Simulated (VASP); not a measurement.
A cell of Bi (a7) near equilibrium:

```
CELL_PARAMETERS angstrom
      4.23197    -2.29326     0.01087
      4.23197     2.29326     0.01087
      2.97959     0.00000     3.78031
ATOMIC_POSITIONS crystal
  Bi 0.23411 0.23411 0.23411
  Bi 0.76589 0.76589 0.76589
```

Method: PBE GGA, VASP's PBE PAW potentials (set 64) (plane waves; VASP 6.6.1).

```json
[
 {"run": "as it is", "ΔE (meV/atom)": "0.0", "σxx": "0.14", "σyy": "0.09", "σzz": "0.09", "largest shear component, with its sign (GPa)": "0.02", "largest force (eV/Å)": "0.001"},
 {"run": "after one change", "ΔE (meV/atom)": "0.8", "σxx": "0.48", "σyy": "0.33", "σzz": "0.50", "largest shear component, with its sign (GPa)": "-0.08", "largest force (eV/Å)": "0.008"}
]
```
Stress is in GPa, positive when the cell is compressed.

### Question
Name the change that produced these shifts.
A) isotropic strain of +4.0 % with the ions relaxed
B) isotropic strain of -1.5 %
C) biaxial strain of -0.5 % in the xz plane with the ions relaxed
D) isotropic strain of +3.0 % with the ions relaxed

### Answer
C, biaxial strain of -0.5 % in the xz plane with the ions relaxed

The crystal is elemental Bi in the a7 structure.
